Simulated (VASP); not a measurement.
Given:

```
CELL_PARAMETERS angstrom
      0.00000     2.95748     2.95748
      2.95748     0.00000     2.95748
      2.95748     2.95748     0.00000
ATOMIC_POSITIONS crystal
  Hg 0.00000 0.00000 0.00000
  Te 0.25000 0.25000 0.25000
```

Calculation: PBE GGA, VASP's PBE PAW potentials (set 64) (plane waves; VASP 6.6.1). Run with 500 eV cut-off, 11×11×11 Γ-centred mesh, first-order Methfessel-Paxton smearing of 0.10 eV, potentials Hg Te.

Energy and stress use the plane-wave basis of the starting cell.

**Question.** The ions, cell shape and volume at an external pressure of 45.0 GPa are relaxed. Predict the relaxed structure.

**Answer.** 
```
CELL_PARAMETERS angstrom
      0.00000     2.88062     2.88062
      2.88062     0.00000     2.88062
      2.88062     2.88062     0.00000
ATOMIC_POSITIONS crystal
  Hg 0.00000 0.00000 0.00000
  Te 0.25000 0.25000 0.25000
```
Space group F-43m (216), at a tolerance of 0.03 Å.

**Question.** How do energy and volume change from the first to the last step?

**Answer.** The energy (σ→0) changes by +454.5 meV/atom and the volume by -7.6 %, in 5 ionic steps.

| step | E(σ→0) (eV) | max force (eV/Å) | pressure (GPa) | volume (Å³) |
|---|---|---|---|---|
| 1 | -2.2096 | 0.000 | 30.08 | 51.74 |
| 2 | 5.4364 | 0.000 | 157.67 | 35.71 |
| 3 | -1.4269 | 0.000 | 42.96 | 48.27 |
| 4 | -1.3372 | 0.000 | 44.41 | 47.94 |
| 5 | -1.3007 | 0.000 | 45.01 | 47.81 |

The compound is HgTe in the zinc blende structure. This run relaxes it under an external pressure of 45 GPa, where the phase is hypothetical: real HgTe leaves zinc blende for denser structures at far lower pressure. Symmetry was kept, so distortions that lower it aren't found.
